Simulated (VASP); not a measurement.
These are r2SCAN meta-GGA, VASP's PBE PAW potentials (set 64) (plane waves; VASP 6.6.1) values and carry that method's errors.

A VASP calculation is set up with these files.

INCAR:
```
LASPH  =  .TRUE.   ! aspherical one-centre terms
ISIF  =  3   ! ions, shape and volume
NELM  =  100
IBRION  =  2   ! conjugate gradients
EDIFFG  =  -0.01
ALGO  =  Normal   ! blocked Davidson
SYSTEM  =  ZnSe
LWAVE  =  .FALSE.
NSW  =  40
METAGGA  =  R2SCAN
LMAXMIX  =  4
ISMEAR  =  0
SIGMA  =  0.05   ! width (eV)
LMIXTAU  =  .TRUE.
LREAL  =  .FALSE.   ! projection in real space or not
ENCUT  =  480
LCHARG  =  .FALSE.
PSTRESS  =  200
EDIFF  =  1E-7
PREC  =  Accurate
```

POSCAR:
```
ZnSe
1
   -0.0000000000     2.6533568151     2.6533568151
    2.6533568151     0.0000000000     2.6533568151
    2.6533568151     2.6533568151     0.0000000000
Zn Se
1 1
Direct
  0.0000000000   0.0000000000   0.0000000000
  0.2500000000   0.2500000000   0.2500000000
```

KPOINTS:
```
kpoints
0
gamma
  8 8 8
```

POTCAR, in this order: Zn Se (PBE.64 set). Program: vasp_std.

What VASP printed:

**OSZICAR**
```
       N       E                     dE             d eps       ncg     rms          rms(c)
DAV:   1     0.657734240924E+02    0.65773E+02   -0.91447E+03   754   0.162E+03
DAV:   2    -0.220016566280E+02   -0.87775E+02   -0.84340E+02   819   0.281E+02
DAV:   3    -0.271397897565E+02   -0.51381E+01   -0.51223E+01   934   0.706E+01
DAV:   4    -0.271800665330E+02   -0.40277E-01   -0.40272E-01   809   0.675E+00
DAV:   5    -0.271802461262E+02   -0.17959E-03   -0.17959E-03   919   0.430E-01    0.777E+00
DAV:   6    -0.244069885205E+02    0.27733E+01   -0.18299E+00   884   0.466E+01    0.653E+00
DAV:   7    -0.243774210078E+02    0.29568E-01   -0.56138E-01   769   0.176E+01    0.292E+00
DAV:   8    -0.244646880437E+02   -0.87267E-01   -0.11595E-01   759   0.503E+00    0.776E-01
DAV:   9    -0.244040410705E+02    0.60647E-01   -0.10915E-01   754   0.344E+00    0.160E-01
DAV:  10    -0.244825201429E+02   -0.78479E-01   -0.51647E-02   754   0.236E+00    0.115E-01
DAV:  11    -0.244826858211E+02   -0.16568E-03   -0.13646E-03   879   0.490E-01    0.590E-02
DAV:  12    -0.244828246859E+02   -0.13886E-03   -0.21680E-04   883   0.405E-01    0.235E-02
DAV:  13    -0.244829378835E+02   -0.11320E-03   -0.12745E-04   784   0.146E-01    0.110E-02
DAV:  14    -0.244829499276E+02   -0.12044E-04   -0.10659E-05   789   0.500E-02    0.561E-03
DAV:  15    -0.244829563144E+02   -0.63868E-05   -0.57047E-06   889   0.666E-02    0.349E-03
DAV:  16    -0.244829575350E+02   -0.12206E-05   -0.21315E-06   764   0.179E-02    0.157E-03
DAV:  17    -0.244829579869E+02   -0.45187E-06   -0.25202E-07   654   0.120E-02    0.516E-04
DAV:  18    -0.244829578792E+02    0.10771E-06   -0.29102E-08   417   0.217E-03    0.298E-04
DAV:  19    -0.244829580789E+02   -0.19971E-06   -0.78847E-09   422   0.132E-03    0.182E-04
DAV:  20    -0.244829579709E+02    0.10793E-06   -0.15613E-09   412   0.644E-04    0.820E-05
DAV:  21    -0.244829580553E+02   -0.84402E-07   -0.63093E-10   397   0.713E-04
   1 F= -.19819196E+02 E0= -.19819196E+02  d E =-.198192E+02
```

File OUTCAR:
```
------------------------ aborting loop because EDIFF is reached ----------------------------------------
  FORCE on cell =-STRESS in cart. coord.  units (eV):
  Direction    XX          YY          ZZ          XY          YZ          ZX
  --------------------------------------------------------------------------------------
  Total        4.6666312      4.6666312      4.6666312      0.0000000     -0.0000000     -0.0000000
  in kB      200.1230417    200.1230417    200.1230417      0.0000000     -0.0000000     -0.0000000
  external PRESSURE =       0.1230417 kB  Pullay stress =     200.0000000 kB
  volume of cell :       37.36
      direct lattice vectors                 reciprocal lattice vectors
     0.000000000  2.653356815  2.653356815    -0.188440543  0.188440543  0.188440543
     2.653356815  0.000000000  2.653356815     0.188440543 -0.188440543  0.188440543
     2.653356815  2.653356815  0.000000000     0.188440543  0.188440543 -0.188440543
  FREE ENERGIE OF THE ION-ELECTRON SYSTEM (eV)
  ---------------------------------------------------
  free  energy   TOTEN  =       -24.4829580553 eV

  energy  without entropy=      -24.4829580553  energy(sigma->0) =      -24.48295806
  enthalpy is  TOTEN    =       -19.8191960678 eV   P V=        4.6637619875

 reached required accuracy - stopping structural energy minimisation
```
(Selected blocks of OUTCAR.)

The compound is ZnSe in the zinc blende structure. It was relaxed first under an external pressure of 20 GPa. At this pressure zinc blende is no longer the stable phase (ZnSe turns to rocksalt before it), and the relaxation keeps the structure it starts from.
